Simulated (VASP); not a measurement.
Input:

```
CELL_PARAMETERS angstrom
      1.54558    -2.67701     0.00000
      1.54558     2.67701     0.00000
      0.00000     0.00000     5.07586
ATOMIC_POSITIONS crystal
  Si 0.66667 0.33333 0.49958
  Si 0.33333 0.66667 0.99958
  C  0.66667 0.33333 0.87542
  C  0.33333 0.66667 0.37542
```

These are PBE GGA, VASP's PBE PAW potentials (set 64) (plane waves; VASP) values and carry that method's errors. Numerical set-up: 600 eV cut-off, 12×12×6 Γ-centred mesh, Gaussian smearing of 0.050 eV, potentials Si C.

Each row applies one change to this cell, which was relaxed at other settings and keeps the small stress of the first row; at a fixed cut-off the stress holds a Pulay part, so it need not integrate to ΔE exactly. Stress is in GPa, positive when the cell is compressed; gaps are those on the k-mesh, and 0.00 means metallic.

```json
[
 {"change": "none", "ΔE (meV/atom)": "0.0", "σxx": "-0.04", "σyy": "-0.04", "σzz": "-0.34", "largest shear component, with its sign (GPa)": "0.00", "gap (eV)": "2.30"},
 {"change": "uniaxial strain of +0.5 % along z with the ions relaxed", "ΔE (meV/atom)": "0.5", "σxx": "-0.29", "σyy": "-0.29", "σzz": "-2.95", "largest shear component, with its sign (GPa)": "0.00", "gap (eV)": "2.27"},
 {"change": "uniaxial strain of -0.5 % along z with the ions relaxed", "ΔE (meV/atom)": "0.4", "σxx": "0.20", "σyy": "0.20", "σzz": "2.37", "largest shear component, with its sign (GPa)": "0.00", "gap (eV)": "2.33"},
 {"change": "uniaxial strain of +1.0 % along z with the ions relaxed", "ΔE (meV/atom)": "1.8", "σxx": "-0.51", "σyy": "-0.51", "σzz": "-5.53", "largest shear component, with its sign (GPa)": "0.00", "gap (eV)": "2.25"},
 {"change": "uniaxial strain of -1.0 % along z with the ions relaxed", "ΔE (meV/atom)": "1.7", "σxx": "0.47", "σyy": "0.47", "σzz": "5.12", "largest shear component, with its sign (GPa)": "0.00", "gap (eV)": "2.36"},
 {"change": "uniaxial strain of +1.5 % along z with the ions relaxed", "ΔE (meV/atom)": "4.0", "σxx": "-0.71", "σyy": "-0.71", "σzz": "-8.04", "largest shear component, with its sign (GPa)": "0.00", "gap (eV)": "2.22"},
 {"change": "uniaxial strain of -1.5 % along z with the ions relaxed", "ΔE (meV/atom)": "3.9", "σxx": "0.76", "σyy": "0.76", "σzz": "7.92", "largest shear component, with its sign (GPa)": "0.00", "gap (eV)": "2.36"},
 {"change": "uniaxial strain of +2.0 % along z with the ions relaxed", "ΔE (meV/atom)": "7.0", "σxx": "-0.89", "σyy": "-0.89", "σzz": "-10.49", "largest shear component, with its sign (GPa)": "0.00", "gap (eV)": "2.20"},
 {"change": "uniaxial strain of -2.0 % along z with the ions relaxed", "ΔE (meV/atom)": "7.0", "σxx": "1.07", "σyy": "1.07", "σzz": "10.76", "largest shear component, with its sign (GPa)": "0.00", "gap (eV)": "2.34"},
 {"change": "uniaxial strain of +2.5 % along z with the ions relaxed", "ΔE (meV/atom)": "10.8", "σxx": "-1.07", "σyy": "-1.07", "σzz": "-12.87", "largest shear component, with its sign (GPa)": "0.00", "gap (eV)": "2.18"},
 {"change": "uniaxial strain of -2.5 % along z with the ions relaxed", "ΔE (meV/atom)": "(withheld)", "σxx": "(withheld)", "σyy": "(withheld)", "σzz": "(withheld)", "largest shear component, with its sign (GPa)": "(withheld)", "gap (eV)": "(withheld)"},
 {"change": "uniaxial strain of +3.0 % along z with the ions relaxed", "ΔE (meV/atom)": "15.3", "σxx": "-1.22", "σyy": "-1.22", "σzz": "-15.19", "largest shear component, with its sign (GPa)": "0.00", "gap (eV)": "2.16"},
 {"change": "uniaxial strain of -3.0 % along z with the ions relaxed", "ΔE (meV/atom)": "(withheld)", "σxx": "(withheld)", "σyy": "(withheld)", "σzz": "(withheld)", "largest shear component, with its sign (GPa)": "(withheld)", "gap (eV)": "(withheld)"}
]
```

Q: Some entries are withheld; supply them.

A: 
- uniaxial strain of -2.5 % along z with the ions relaxed, ΔE (meV/atom): 11.0
- uniaxial strain of -2.5 % along z with the ions relaxed, σxx: 1.40
- uniaxial strain of -2.5 % along z with the ions relaxed, σyy: 1.40
- uniaxial strain of -2.5 % along z with the ions relaxed, σzz: 13.65
- uniaxial strain of -2.5 % along z with the ions relaxed, largest shear component, with its sign (GPa): 0.00
- uniaxial strain of -2.5 % along z with the ions relaxed, gap (eV): 2.32
- uniaxial strain of -3.0 % along z with the ions relaxed, ΔE (meV/atom): 16.0
- uniaxial strain of -3.0 % along z with the ions relaxed, σxx: 1.76
- uniaxial strain of -3.0 % along z with the ions relaxed, σyy: 1.76
- uniaxial strain of -3.0 % along z with the ions relaxed, σzz: 16.58
- uniaxial strain of -3.0 % along z with the ions relaxed, largest shear component, with its sign (GPa): 0.00
- uniaxial strain of -3.0 % along z with the ions relaxed, gap (eV): 2.31

Failed runs are left out, and for metals the shear rows, which the mesh's noise covers.

The compound is SiC in the wurtzite structure, the rare 2H polytype.
